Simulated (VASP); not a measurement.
Method: PW91 GGA, VASP's PBE PAW potentials (set 64) (plane waves; VASP).

Input for VASP

### INCAR
```
! general
SYSTEM   =  HfN
PREC     =  Accurate
ENCUT    =  520
LREAL    =  .FALSE.
LASPH    =  .TRUE.

! electronic loop
EDIFF    =  1E-7
NELM     =  100
ALGO     =  Normal
LMAXMIX  =  6

! smearing
ISMEAR   =  1
SIGMA    =  0.1

! functional
GGA      =  91

! ions
ISIF     =  2

! output
LWAVE    =  .FALSE.
LCHARG   =  .FALSE.
```

File KPOINTS:
```
Automatic mesh
0
Gamma
14 14 14
0 0 0
```

File POSCAR:
```
HfN
1
    0.0000000000     2.2916150855     2.2916150855
    2.2916150855     0.0000000000     2.2916150855
    2.2916150855     2.2916150855     0.0000000000
Hf N
1 1
Direct
  0.0000000000   0.0000000000   0.0000000000
  0.5000000000   0.5000000000   0.5000000000
```

POTCAR, in this order: Hf_pv N (PBE.64 set). Program: vasp_std.

Output of the run:

File OUTCAR:
```
 ion  position               nearest neighbor table
   1  0.000  0.000  0.000-   2 2.29   2 2.29   2 2.29   2 2.29   2 2.29   2 2.29
   2  0.500  0.500  0.500-   1 2.29   1 2.29   1 2.29   1 2.29   1 2.29   1 2.29
  LATTYP: Found a face centered cubic cell.
 ALAT       =     4.5832301710
 Subroutine PRICEL returns:
 Original cell was already a primitive cell.
 Subroutine GETGRP returns: Found 48 space group operations
The static configuration has the point symmetry O_h .
The dynamic configuration has the point symmetry O_h .
 Subroutine INISYM returns: Found 48 space group operations
 Subroutine IBZKPT returns following result:
 Found    104 irreducible k-points:

 Following reciprocal coordinates:
            Coordinates               Weight
  0.000000  0.000000  0.000000      1.000000
  0.071429  0.000000  0.000000      8.000000
  0.142857  0.000000  0.000000      8.000000
  0.214286  0.000000  0.000000      8.000000
  0.285714  0.000000  0.000000      8.000000
  0.357143  0.000000  0.000000      8.000000
  0.428571  0.000000  0.000000      8.000000
  0.500000  0.000000  0.000000      4.000000
  0.071429  0.071429  0.000000      6.000000
...
```

### OSZICAR
```
       N       E                     dE             d eps       ncg     rms          rms(c)
DAV:   1     0.389087840248E+02    0.38909E+02   -0.82013E+03  2288   0.128E+03
DAV:   2    -0.226367349358E+02   -0.61546E+02   -0.58124E+02  3045   0.250E+02
DAV:   3    -0.249252186800E+02   -0.22885E+01   -0.22549E+01  3006   0.419E+01
DAV:   4    -0.249470390948E+02   -0.21820E-01   -0.21754E-01  2666   0.393E+00
DAV:   5    -0.249474119400E+02   -0.37285E-03   -0.37245E-03  3057   0.381E-01    0.443E+01
DAV:   6    -0.218825385531E+02    0.30649E+01   -0.17005E+01  2654   0.287E+01    0.381E+01
DAV:   7    -0.218014937811E+02    0.81045E-01   -0.77625E-01  2612   0.795E+00    0.256E+01
DAV:   8    -0.217883533456E+02    0.13140E-01   -0.20540E-01  2666   0.406E+00    0.668E+00
DAV:   9    -0.217730022035E+02    0.15351E-01   -0.87290E-02  2695   0.204E+00    0.148E+00
DAV:  10    -0.217725411802E+02    0.46102E-03   -0.27282E-03  2696   0.487E-01    0.409E-01
DAV:  11    -0.217725388377E+02    0.23424E-05   -0.36598E-04  2849   0.159E-01    0.438E-02
DAV:  12    -0.217725348607E+02    0.39770E-05   -0.19310E-05  2831   0.407E-02    0.399E-02
DAV:  13    -0.217725346072E+02    0.25353E-06   -0.85719E-07  2767   0.991E-03    0.105E-03
DAV:  14    -0.217725345892E+02    0.17947E-07   -0.41432E-08  1465   0.171E-03
   1 F= -.21772535E+02 E0= -.21772321E+02  d E =-.640150E-03
```

### OUTCAR
```
------------------------ aborting loop because EDIFF is reached ----------------------------------------
  FORCE on cell =-STRESS in cart. coord.  units (eV):
  Direction    XX          YY          ZZ          XY          YZ          ZX
  --------------------------------------------------------------------------------------
  Total       -1.1262773     -1.1262773     -1.1262773      0.0000000      0.0000000      0.0000000
  in kB      -74.9723139    -74.9723139    -74.9723139      0.0000000      0.0000000      0.0000000
  external PRESSURE =     -74.9723139 kB  Pullay stress =       0.0000000 kB
  volume of cell :       24.07
      direct lattice vectors                 reciprocal lattice vectors
     0.000000000  2.291615086  2.291615086    -0.218186729  0.218186729  0.218186729
     2.291615086  0.000000000  2.291615086     0.218186729 -0.218186729  0.218186729
     2.291615086  2.291615086  0.000000000     0.218186729  0.218186729 -0.218186729
 POSITION                                       TOTAL-FORCE (eV/Angst)
 -----------------------------------------------------------------------------------
      0.00000      0.00000      0.00000        -0.000000     -0.000000     -0.000000
      2.29162      2.29162      2.29162         0.000000      0.000000      0.000000
 -----------------------------------------------------------------------------------
    total drift:                                0.000000     -0.000000     -0.000000
  FREE ENERGIE OF THE ION-ELECTRON SYSTEM (eV)
  ---------------------------------------------------
  free  energy   TOTEN  =       -21.7725345892 eV

  energy  without entropy=      -21.7718944388  energy(sigma->0) =      -21.77232121
```
(Selected blocks of OUTCAR.)

The compound is HfN in the rock salt structure. This cell is one point of a volume scan, at 1.03 of the reference volume. The electron count is odd and the run is not spin-polarised, which forces a metal.
